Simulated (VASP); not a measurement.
Computed with PBE GGA, VASP's PBE PAW potentials (set 64) (plane waves; VASP).

Input for VASP

File KPOINTS:
```
kpoints
0
gamma
  1 1 1
```

### POSCAR
```
Cd28S26
1
    0.0000000000     8.9029342209     8.9029342209
    8.9029342209     0.0000000000     8.9029342209
    8.9029342209     8.9029342209     0.0000000000
Cd S
28 26
Direct
  0.0000000000   0.0000000000   0.0000000000
  0.0000000000   0.0000000000   0.3333330000
  0.0000000000   0.0000000000   0.6666670000
  0.0000000000   0.3333330000   0.0000000000
  0.0000000000   0.3333330000   0.3333330000
  0.0000000000   0.3333330000   0.6666670000
  0.0000000000   0.6666670000   0.0000000000
  0.0000000000   0.6666670000   0.3333330000
  1.0000000000   0.6666670000   0.6666670000
  0.3333330000   0.0000000000   0.0000000000
  0.3333330000   0.0000000000   0.3333330000
  0.3333330000   0.0000000000   0.6666670000
  0.3333330000   0.3333330000   0.0000000000
  0.3300670000   0.3313600000   0.3390070000
  0.4157870000   0.4150700000   0.4172260000
  0.3313290000   0.3321620000   0.6644590000
  0.3333330000   0.6666670000   0.0000000000
  0.3323510000   0.6650990000   0.3318730000
  0.3333330000   0.6666670000   0.6666670000
  0.6666670000   0.0000000000   0.0000000000
  0.6666670000   0.0000000000   0.3333330000
  0.6666670000   1.0000000000   0.6666670000
  0.6666670000   0.3333330000   0.0000000000
  0.6686010000   0.3359260000   0.3357960000
  0.6666670000   0.3333330000   0.6666670000
  0.6666670000   0.6666670000   0.0000000000
  0.6666670000   0.6666670000   0.3333330000
  0.6666670000   0.6666670000   0.6666670000
  0.0833330000   0.0833330000   0.0833330000
  0.0833330000   0.0833330000   0.4166670000
  0.0833330000   0.0833330000   0.7500000000
  0.0833330000   0.4166670000   0.0833330000
  0.0833330000   0.4166670000   0.4166670000
  0.0833330000   0.4166670000   0.7500000000
  0.0833330000   0.7500000000   0.0833330000
  0.0833330000   0.7500000000   0.4166670000
  0.0833330000   0.7500000000   0.7500000000
  0.4166670000   0.0833330000   0.0833330000
  0.4166670000   0.0833330000   0.4166670000
  0.4166670000   0.0833330000   0.7500000000
  0.4166670000   0.4166670000   0.0833330000
  0.4166670000   0.4166670000   0.7500000000
  0.4166670000   0.7500000000   0.0833330000
  0.4166670000   0.7500000000   0.4166670000
  0.4166670000   0.7500000000   0.7500000000
  0.7500000000   0.0833330000   0.0833330000
  0.7500000000   0.0833330000   0.4166670000
  0.7500000000   0.0833330000   0.7500000000
  0.7500000000   0.4166670000   0.0833330000
  0.7500000000   0.4166670000   0.4166670000
  0.7500000000   0.4166670000   0.7500000000
  0.7500000000   0.7500000000   0.0833330000
  0.7500000000   0.7500000000   0.4166670000
  0.7500000000   0.7500000000   0.7500000000
```

**INCAR**
```
SYSTEM  =  Cd28S26
PREC  =  Normal; ENCUT  =  400; LREAL  =  Auto
LASPH  =  .True.; ISYM  =  0; NELECT  =  493.0
EDIFF  =  1E-5; NELM  =  100; NELMIN  =  4
ALGO  =  Fast; LMAXMIX  =  4
ISMEAR  =  0; SIGMA  =  0.05
GGA  =  PE
ISPIN  =  2; NUPDOWN  =  1
IBRION  =  2; NSW  =  60; ISIF  =  2
EDIFFG  =  -0.03
LWAVE  =  .False.; LCHARG  =  .False.; LORBIT  =  10
```

POTCAR, in this order: Cd S (PBE.64 set). Program: vasp_gam. The INCAR's line for the spin-polarised start is left out here.

What VASP printed:

OSZICAR:
```
...
RMM:   3    -0.153621917187E+03   -0.44590E-03   -0.45902E-03  1186   0.137E-01    0.134E-01
RMM:   4    -0.153621918275E+03   -0.10873E-05   -0.62560E-04  1191   0.510E-02    0.978E-02
RMM:   5    -0.153621908208E+03    0.10067E-04   -0.28550E-04  1179   0.278E-02    0.260E-02
RMM:   6    -0.153621905297E+03    0.29105E-05   -0.30586E-05   862   0.980E-03
  17 F= -.15362191E+03 E0= -.15362190E+03  d E =-.684690E-02  mag=     1.0000
       N       E                     dE             d eps       ncg     rms          rms(c)
DAV:   1    -0.153621738641E+03    0.16957E-03   -0.24859E-01  1248   0.874E-01    0.146E-01
RMM:   2    -0.153621973276E+03   -0.23464E-03   -0.26751E-03  1184   0.100E-01    0.327E-02
RMM:   3    -0.153622010636E+03   -0.37359E-04   -0.38244E-04  1186   0.395E-02    0.410E-02
RMM:   4    -0.153622011035E+03   -0.39917E-06   -0.53139E-05   932   0.147E-02
  18 F= -.15362201E+03 E0= -.15362201E+03  d E =-.695263E-02  mag=     1.0000
       N       E                     dE             d eps       ncg     rms          rms(c)
DAV:   1    -0.153621516736E+03    0.49390E-03   -0.50402E+00  1200   0.396E+00    0.495E-01
RMM:   2    -0.153625095694E+03   -0.35790E-02   -0.41033E-02  1184   0.410E-01    0.109E-01
RMM:   3    -0.153625704462E+03   -0.60877E-03   -0.60923E-03  1191   0.160E-01    0.141E-01
RMM:   4    -0.153625718612E+03   -0.14150E-04   -0.81606E-04  1197   0.588E-02    0.120E-01
RMM:   5    -0.153625680428E+03    0.38184E-04   -0.41513E-04  1184   0.332E-02    0.258E-02
RMM:   6    -0.153625687410E+03   -0.69822E-05   -0.52799E-05   890   0.120E-02
  19 F= -.15362569E+03 E0= -.15362569E+03  d E =-.367637E-02  mag=     1.0000
       N       E                     dE             d eps       ncg     rms          rms(c)
DAV:   1    -0.153621282946E+03    0.43975E-02   -0.82699E+00  1184   0.508E+00    0.645E-01
RMM:   2    -0.153627246676E+03   -0.59637E-02   -0.68590E-02  1184   0.528E-01    0.142E-01
RMM:   3    -0.153628273076E+03   -0.10264E-02   -0.10203E-02  1191   0.207E-01    0.183E-01
RMM:   4    -0.153628292834E+03   -0.19758E-04   -0.13449E-03  1193   0.758E-02    0.152E-01
RMM:   5    -0.153628236216E+03    0.56619E-04   -0.65713E-04  1184   0.422E-02    0.327E-02
RMM:   6    -0.153628247319E+03   -0.11103E-04   -0.83052E-05   906   0.152E-02    0.310E-02
RMM:   7    -0.153628229429E+03    0.17890E-04   -0.25679E-05   768   0.836E-03    0.139E-02
RMM:   8    -0.153628226959E+03    0.24700E-05   -0.31103E-05   841   0.760E-03
  20 F= -.15362823E+03 E0= -.15362823E+03  d E =-.621592E-02  mag=     1.0000
       N       E                     dE             d eps       ncg     rms          rms(c)
DAV:   1    -0.153626746066E+03    0.14834E-02   -0.60217E+00  1200   0.431E+00    0.593E-01
RMM:   2    -0.153631473422E+03   -0.47274E-02   -0.53287E-02  1184   0.459E-01    0.122E-01
RMM:   3    -0.153632248881E+03   -0.77546E-03   -0.78088E-03  1189   0.180E-01    0.169E-01
RMM:   4    -0.153632259837E+03   -0.10957E-04   -0.10531E-03  1198   0.661E-02    0.140E-01
RMM:   5    -0.153632207756E+03    0.52081E-04   -0.54635E-04  1184   0.374E-02    0.290E-02
RMM:   6    -0.153632215503E+03   -0.77462E-05   -0.66629E-05   900   0.134E-02
  21 F= -.15363222E+03 E0= -.15363221E+03  d E =-.398854E-02  mag=     1.0000
       N       E                     dE             d eps       ncg     rms          rms(c)
DAV:   1    -0.153628483876E+03    0.37239E-02   -0.58243E+00  1200   0.424E+00    0.593E-01
RMM:   2    -0.153633095704E+03   -0.46118E-02   -0.52610E-02  1184   0.455E-01    0.123E-01
RMM:   3    -0.153633883085E+03   -0.78738E-03   -0.78113E-03  1189   0.179E-01    0.168E-01
RMM:   4    -0.153633899168E+03   -0.16083E-04   -0.10614E-03  1201   0.660E-02    0.140E-01
RMM:   5    -0.153633852577E+03    0.46590E-04   -0.53741E-04  1184   0.370E-02    0.291E-02
RMM:   6    -0.153633860103E+03   -0.75259E-05   -0.65244E-05   900   0.133E-02
  22 F= -.15363386E+03 E0= -.15363386E+03  d E =-.563314E-02  mag=     1.0000
       N       E                     dE             d eps       ncg     rms          rms(c)
DAV:   1    -0.153633388169E+03    0.46441E-03   -0.57171E-01  1248   0.133E+00    0.193E-01
RMM:   2    -0.153633848041E+03   -0.45987E-03   -0.53952E-03  1184   0.144E-01    0.404E-02
RMM:   3    -0.153633933076E+03   -0.85035E-04   -0.82422E-04  1191   0.574E-02    0.542E-02
RMM:   4    -0.153633935292E+03   -0.22161E-05   -0.10912E-04  1155   0.212E-02    0.438E-02
RMM:   5    -0.153633931631E+03    0.36606E-05   -0.52086E-05   898   0.117E-02
  23 F= -.15363393E+03 E0= -.15363393E+03  d E =-.570467E-02  mag=     1.0000
       N       E                     dE             d eps       ncg     rms          rms(c)
DAV:   1    -0.153631106779E+03    0.28285E-02   -0.56771E+00  1200   0.416E+00    0.546E-01
RMM:   2    -0.153635449336E+03   -0.43426E-02   -0.49088E-02  1184   0.439E-01    0.101E-01
RMM:   3    -0.153636189790E+03   -0.74045E-03   -0.73629E-03  1191   0.172E-01    0.160E-01
RMM:   4    -0.153636206272E+03   -0.16482E-04   -0.99960E-04  1200   0.636E-02    0.137E-01
RMM:   5    -0.153636142922E+03    0.63350E-04   -0.46297E-04  1181   0.348E-02    0.264E-02
RMM:   6    -0.153636160036E+03   -0.17113E-04   -0.89240E-05   906   0.142E-02    0.274E-02
RMM:   7    -0.153636150263E+03    0.97730E-05   -0.10311E-05   694   0.574E-03
  24 F= -.15363615E+03 E0= -.15363615E+03  d E =-.221863E-02  mag=     1.0000
       N       E                     dE             d eps       ncg     rms          rms(c)
DAV:   1    -0.153634633821E+03    0.15262E-02   -0.26087E+00  1200   0.282E+00    0.377E-01
RMM:   2    -0.153636702893E+03   -0.20691E-02   -0.22857E-02  1184   0.299E-01    0.687E-02
RMM:   3    -0.153637025457E+03   -0.32256E-03   -0.33030E-03  1191   0.116E-01    0.112E-01
RMM:   4    -0.153637029508E+03   -0.40506E-05   -0.45040E-04  1200   0.427E-02    0.985E-02
RMM:   5    -0.153636996120E+03    0.33388E-04   -0.23297E-04  1169   0.241E-02    0.173E-02
RMM:   6    -0.153637003136E+03   -0.70161E-05   -0.40996E-05   867   0.964E-03
  25 F= -.15363700E+03 E0= -.15363700E+03  d E =-.307150E-02  mag=     1.0000
       N       E                     dE             d eps       ncg     rms          rms(c)
DAV:   1    -0.153628235979E+03    0.87601E-02   -0.10421E+01  1184   0.563E+00    0.743E-01
RMM:   2    -0.153636226779E+03   -0.79908E-02   -0.90486E-02  1184   0.596E-01    0.140E-01
RMM:   3    -0.153637589033E+03   -0.13623E-02   -0.13539E-02  1191   0.234E-01    0.219E-01
RMM:   4    -0.153637621595E+03   -0.32562E-04   -0.18437E-03  1200   0.862E-02    0.189E-01
RMM:   5    -0.153637505644E+03    0.11595E-03   -0.88027E-04  1184   0.476E-02    0.360E-02
RMM:   6    -0.153637537702E+03   -0.32058E-04   -0.16628E-04  1050   0.194E-02    0.388E-02
RMM:   7    -0.153637517912E+03    0.19791E-04   -0.18912E-05   746   0.775E-03    0.260E-02
RMM:   8    -0.153637509827E+03    0.80843E-05   -0.17666E-04  1249   0.159E-02    0.119E-02
RMM:   9    -0.153637503606E+03    0.62212E-05   -0.18283E-05   773   0.602E-03
  26 F= -.15363750E+03 E0= -.15363750E+03  d E =-.357197E-02  mag=     1.0000
       N       E                     dE             d eps       ncg     rms          rms(c)
DAV:   1    -0.153631571187E+03    0.59386E-02   -0.92477E+00  1184   0.535E+00    0.708E-01
RMM:   2    -0.153638491807E+03   -0.69206E-02   -0.78133E-02  1184   0.561E-01    0.148E-01
RMM:   3    -0.153639635424E+03   -0.11436E-02   -0.11501E-02  1191   0.219E-01    0.199E-01
RMM:   4    -0.153639641518E+03   -0.60943E-05   -0.15079E-03  1196   0.803E-02    0.161E-01
RMM:   5    -0.153639574951E+03    0.66566E-04   -0.73079E-04  1184   0.445E-02    0.339E-02
RMM:   6    -0.153639586854E+03   -0.11903E-04   -0.90511E-05   907   0.159E-02    0.308E-02
RMM:   7    -0.153639569221E+03    0.17634E-04   -0.23503E-05   752   0.827E-03    0.144E-02
RMM:   8    -0.153639567001E+03    0.22191E-05   -0.49552E-05   873   0.930E-03
  27 F= -.15363957E+03 E0= -.15363957E+03  d E =-.206340E-02  mag=     1.0000
```

**OUTCAR**
```
------------------------ aborting loop because EDIFF is reached ----------------------------------------
  FORCE on cell =-STRESS in cart. coord.  units (eV):
  Direction    XX          YY          ZZ          XY          YZ          ZX
  --------------------------------------------------------------------------------------
  Total       19.9007167     20.6637121     21.9141619     -0.1369115      2.0858570     -0.1254328
  in kB       22.5917467     23.4579165     24.8774556     -0.1554251      2.3679123     -0.1423942
  external PRESSURE =      23.6423729 kB  Pullay stress =       0.0000000 kB
  volume of cell :     1411.33
      direct lattice vectors                 reciprocal lattice vectors
     0.000000000  8.902934221  8.902934221    -0.056161260  0.056161260  0.056161260
     8.902934221  0.000000000  8.902934221     0.056161260 -0.056161260  0.056161260
     8.902934221  8.902934221  0.000000000     0.056161260  0.056161260 -0.056161260
  FREE ENERGIE OF THE ION-ELECTRON SYSTEM (eV)
  ---------------------------------------------------
  free  energy   TOTEN  =      -153.6395670015 eV

  energy  without entropy=     -153.6395669265  energy(sigma->0) =     -153.63956696

 total charge

# of ion       s       p       d       tot
------------------------------------------
    1        0.427   0.299   9.562  10.288
    2        0.423   0.300   9.560  10.283
    3        0.428   0.299   9.562  10.288
    4        0.425   0.306   9.560  10.290
    5        0.426   0.310   9.561  10.297
    6        0.427   0.299   9.562  10.288
    7        0.428   0.299   9.562  10.288
    8        0.426   0.300   9.562  10.288
    9        0.427   0.298   9.562  10.287
   10        0.424   0.302   9.560  10.285
   11        0.424   0.306   9.560  10.290
   12        0.427   0.298   9.562  10.286
   13        0.423   0.300   9.560  10.284
   14        0.477   0.300   9.535  10.313
   15        0.676   0.167   9.486  10.330
   16        0.459   0.305   9.541  10.306
   17        0.426   0.298   9.562  10.287
   18        0.460   0.306   9.541  10.307
   19        0.427   0.297   9.562  10.286
   20        0.428   0.301   9.562  10.290
   21        0.424   0.301   9.562  10.288
   22        0.426   0.298   9.562  10.287
   23        0.424   0.302   9.562  10.288
   24        0.478   0.302   9.535  10.315
   25        0.426   0.300   9.562  10.288
   26        0.427   0.298   9.562  10.286
   27        0.427   0.299   9.562  10.288
   28        0.426   0.300   9.562  10.289
   29        1.330   2.396   0.000   3.726
   30        1.329   2.397   0.000   3.727
   31        1.330   2.399   0.000   3.729
   32        1.329   2.398   0.000   3.727
   33        1.330   2.400   0.000   3.730
   34        1.331   2.390   0.000   3.721
   35        1.330   2.399   0.000   3.729
   36        1.331   2.386   0.000   3.717
   37        1.331   2.399   0.000   3.730
   38        1.330   2.397   0.000   3.727
   39        1.332   2.390   0.000   3.721
   40        1.332   2.387   0.000   3.719
   41        1.332   2.383   0.000   3.715
   42        1.331   2.386   0.000   3.717
   43        1.332   2.387   0.000   3.719
   44        1.331   2.390   0.000   3.721
   45        1.330   2.398   0.000   3.728
   46        1.329   2.400   0.000   3.730
   47        1.332   2.383   0.000   3.715
   48        1.330   2.400   0.000   3.730
   49        1.331   2.391   0.000   3.722
   50        1.330   2.400   0.000   3.730
   51        1.329   2.401   0.000   3.729
   52        1.330   2.399   0.000   3.729
   53        1.329   2.401   0.000   3.729
   54        1.330   2.398   0.000   3.728
--------------------------------------------------
tot         46.940  70.546 267.553 385.039

 magnetization (x)

# of ion       s       p       d       tot
------------------------------------------
    1        0.001   0.000  -0.000   0.001
    2        0.000   0.001   0.000   0.001
    3       -0.000  -0.000   0.000  -0.000
    4       -0.000   0.001   0.001   0.001
    5       -0.001   0.001   0.002   0.001
    6        0.001  -0.000   0.000   0.001
    7       -0.000  -0.000   0.000  -0.000
    8        0.000   0.000   0.000   0.000
    9       -0.000  -0.000   0.000  -0.000
   10       -0.000   0.000  -0.000   0.000
   11       -0.000   0.001   0.001   0.001
   12        0.001   0.000   0.000   0.001
   13        0.000   0.001   0.000   0.001
   14        0.043   0.027   0.005   0.076
   15       -0.003   0.088  -0.002   0.083
   16        0.001   0.001   0.001   0.003
   17        0.000   0.000   0.000   0.001
   18        0.001   0.000   0.001   0.002
   19       -0.000  -0.000   0.000  -0.000
   20        0.001   0.000  -0.000   0.001
   21       -0.000   0.001   0.000   0.001
   22        0.000   0.000   0.000   0.001
   23       -0.000   0.001   0.000   0.001
   24        0.046   0.029   0.005   0.079
   25        0.000   0.000   0.000   0.000
   26        0.001   0.000   0.000   0.001
   27        0.001  -0.000   0.000   0.001
...
```
(Selected blocks of OUTCAR.)

CONTCAR:
```
Cd28S26
   1.00000000000000
     0.0000000000000000    8.9029342209000006    8.9029342209000006
     8.9029342209000006    0.0000000000000000    8.9029342209000006
     8.9029342209000006    8.9029342209000006    0.0000000000000000
  Cd              S
    28    26
Direct
     0.0002816103162358    0.0010401003515328    0.9983508343681216
     0.0007254048475536    0.0003264794589625    0.3316453276650717
     0.9997951948744079    0.0009587700001470    0.6661481517158775
     0.0022666355080954    0.3299991556439514    0.0010035220101986
     0.0056249642043237    0.3283242466854831    0.3279377166104301
     0.9911889794435885    0.3314248758956772    0.6706560524070144
     0.9986388658250631    0.6660431710138816    0.0009395927758702
     0.9985205240889038    0.6711211677539886    0.3287915628435488
     0.9990078624515536    0.6702085202339157    0.6677478594328976
     0.3360550719653786    0.9977316635925898    0.9981880451741206
     0.3351802616922452    0.9995088335221213    0.3310517249359984
     0.3312938416845368    0.9944044526729151    0.6671438282036043
     0.3357254361413595    0.3314915798665490    0.0004831805026864
     0.3093424924643748    0.3245403031747270    0.3403029385260984
     0.4204353627887291    0.4132111213334367    0.4126829461552289
     0.3143043810107574    0.3158258690657602    0.7094461686712573
     0.3302830336048965    0.6618981544948139    0.0013388813283558
     0.3253659247507895    0.7096481607519314    0.3160303850789116
     0.3295564265365127    0.6662853819730552    0.6707442544081005
     0.6666460709305673    0.9992921430500459    0.0002726002328919
     0.6688840471240907    0.0032104842944644    0.3295654264386504
     0.6722230752027996    0.0017110366549416    0.6616505852707024
     0.6646411264903492    0.3305903536325965    0.0036695024457768
     0.6918384957802250    0.3390565715627639    0.3251777513693596
     0.6680592303938341    0.3294344378829713    0.6696611426410957
     0.6732293495953200    0.6660802686424752    0.9955436686438096
     0.6725118423115477    0.6702700595946678    0.3314768247331608
     0.6665575051737864    0.6668593015575532    0.6669698293950872
     0.0869370615755326    0.0808452142330029    0.0816720914237070
     0.0860887024988251    0.0799789221733740    0.4161088822273161
     0.0834059347152824    0.0836780258264592    0.7490710505932970
     0.0862815919991567    0.4160319318362510    0.0798078671079522
     0.0651191226732472    0.4223754344184967    0.4216091286364544
     0.0756904296947152    0.4191212945160983    0.7503666738775949
     0.0826800124285867    0.7511214313903749    0.0814561311913617
     0.0855759792185905    0.7488163070554917    0.4159939701951073
     0.0821931668240909    0.7510487558182051    0.7509837380079141
     0.4173632066186956    0.0816669867441203    0.0819098638161614
     0.4184082426003064    0.0778414582845716    0.4173956267478079
     0.4202473787262517    0.0770569276159987    0.7477405910099775
     0.4138832752214336    0.4121249232413988    0.0903774328610219
     0.4159654167758010    0.4147420008293836    0.7490707549442622
     0.4210052852645839    0.7471419717533005    0.0776494174763091
     0.4208598724674025    0.7489284252615468    0.4195595207083637
     0.4169561866743304    0.7456840716193596    0.7526452397211356
     0.7509531322254120    0.0827619846357619    0.0817436476056624
     0.7517983775063299    0.0889829108046678    0.4117265185568461
     0.7504547840017844    0.0819810734922244    0.7506393069183310
     0.7543588748706365    0.4166743605750885    0.0780958388734599
     0.7581632803166246    0.4213909013647827    0.4211230850043925
     0.7424460291623918    0.4179182944656034    0.7556644315481744
     0.7494676088395811    0.7499020979508796    0.0835331703505572
     0.7498056225999241    0.7552350522543569    0.4179953250619370
     0.7505104072986577    0.7527365774812705    0.7464683915509716
```

File OUTCAR:
```
 val. band max:        2.7075322089   @ k =   0.0000   0.0000   0.0000

 cond. band min:       3.0620810945   @ k =   0.0000   0.0000   0.0000


 Fermi energy:         2.8867444658

 spin component 1

 k-point     1 :       0.0000    0.0000    0.0000
  band No.  band energies     occupation
      1     -11.2016      1.00000
      2     -11.0179      1.00000
      3     -10.9788      1.00000
      4     -10.9756      1.00000
      5     -10.9457      1.00000
      6     -10.9325      1.00000
      7     -10.8961      1.00000
      8     -10.8759      1.00000
      9     -10.8458      1.00000
     10     -10.8332      1.00000
     11     -10.8286      1.00000
     12     -10.7999      1.00000
     13     -10.7740      1.00000
     14     -10.7686      1.00000
     15     -10.7628      1.00000
     16     -10.7421      1.00000
     17     -10.7344      1.00000
     18     -10.7197      1.00000
     19     -10.6792      1.00000
     20     -10.6732      1.00000
     21     -10.6719      1.00000
     22     -10.6705      1.00000
     23     -10.6645      1.00000
     24     -10.6537      1.00000
     25     -10.6429      1.00000
     26     -10.6406      1.00000
     27      -7.0987      1.00000
     28      -7.0923      1.00000
     29      -7.0630      1.00000
     30      -6.9489      1.00000
     31      -6.9343      1.00000
     32      -6.8838      1.00000
     33      -6.8827      1.00000
     34      -6.8811      1.00000
     35      -6.8546      1.00000
     36      -6.8408      1.00000
     37      -6.8075      1.00000
     38      -6.8002      1.00000
     39      -6.7162      1.00000
     40      -6.6861      1.00000
     41      -6.6565      1.00000
     42      -6.6389      1.00000
     43      -6.6271      1.00000
     44      -6.6260      1.00000
     45      -6.6038      1.00000
     46      -6.5976      1.00000
     47      -6.5923      1.00000
     48      -6.5871      1.00000
     49      -6.5847      1.00000
...
```

The cell is charged, with a uniform compensating background. The supercell is sampled at Γ alone, which is coarse: total energies, pressure and levels can be off, energies of defects by several tenths of an eV. The run has a spin-polarised start.

The cell is a supercell with a defect, built from a database entry that may be metastable or hypothetical: Cd_S, charge -1.
